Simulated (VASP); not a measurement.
Given:

```
CELL_PARAMETERS angstrom
      1.95520    -3.38650     0.00000
      1.95520     3.38650     0.00000
      0.00000     0.00000     5.36036
ATOMIC_POSITIONS crystal
  Mn 0.00000 0.00000 0.50000
  Mn 0.00000 0.00000 0.00000
  Sb 0.33333 0.66667 0.25000
  Sb 0.66667 0.33333 0.75000
```
Starting moments (μB, in the order of the record's atoms Mn Mn Sb Sb): 3.2 3.2 -0.1 -0.1.

Level of theory: PBE GGA, VASP's PBE PAW potentials (set 64) (plane waves; VASP). Settings: 500 eV cut-off, 9×9×6 Γ-centred mesh, first-order Methfessel-Paxton smearing of 0.10 eV, potentials Mn_pv Sb.

Question: The ions, cell shape and volume at an external pressure of 10.0 GPa are relaxed. What does this cell relax into?

Answer: 
```
CELL_PARAMETERS angstrom
      1.95831    -3.39189     0.00000
      1.95831     3.39189     0.00000
      0.00000     0.00000     5.36691
ATOMIC_POSITIONS crystal
  Mn 0.00000 0.00000 0.50000
  Mn 0.00000 0.00000 0.00000
  Sb 0.33333 0.66667 0.25000
  Sb 0.66667 0.33333 0.75000
```
Space group P6_3/mmc (194), at a tolerance of 0.03 Å. The cell ends with 5.31 μB, on the sites 2.68 2.68 -0.10 -0.10 μB.

Question: How do energy and volume change from the first to the last step?

Answer: The energy (σ→0) changes by -5.0 meV/atom and the volume by +0.4 %, in 3 ionic steps.

The compound is MnSb in the NiAs type structure. This run relaxes it under an external pressure of 10 GPa. Symmetry was kept, so distortions that lower it aren't found.
